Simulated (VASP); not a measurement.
A run of VASP 6.6.1:

INCAR

```
SYSTEM = HfAu
PREC = Accurate
ENCUT = 520
EDIFF = 1E-7
ISMEAR = 0
SIGMA = 0.1
LREAL = .FALSE.
LASPH = .TRUE.
NELM = 100
ALGO = Normal
ISIF = 2
LWAVE = .FALSE.
LCHARG = .FALSE.
LDIPOL = .TRUE.
IDIPOL = 3
DIPOL = 0.5 0.5 0.294
GGA = PE
NBANDS = 18
```

File KPOINTS:

```
regular mesh
0
G
  3 3 1
  0 0 0
```

File POSCAR:

```
HfAu
1.0
    4.5683607267     -0.0000000022      0.0000000000
   -2.2841803614      3.9563164441      0.0000000000
    0.0000000000      0.0000000000     23.8000000000
Hf Au
1 1
Direct
    0.0000000000      0.0000000000      0.2941176471
    0.6666666667      0.3333333333      0.2941176471
```

Potentials or basis: VASP PAW PBE potentials, release 64 (Hf_pv, Au).

The run is started by

```sh
$ cat potpaw_PBE.64/Hf_pv/POTCAR potpaw_PBE.64/Au/POTCAR > POTCAR
$ mpirun -np 1 vasp_std > vasp.out
```

Hardware: 1 thread of Intel(R) Xeon(R) 6975P-C (Granite Rapids) (shared host).

Problem. How long does it take, and how much memory?

Solution. Run time: 57 s on 1 thread of Intel(R) Xeon(R) 6975P-C (Granite Rapids), on a shared host, peak memory 0.49 GiB. Counts: scf iterations 23, k points 3.
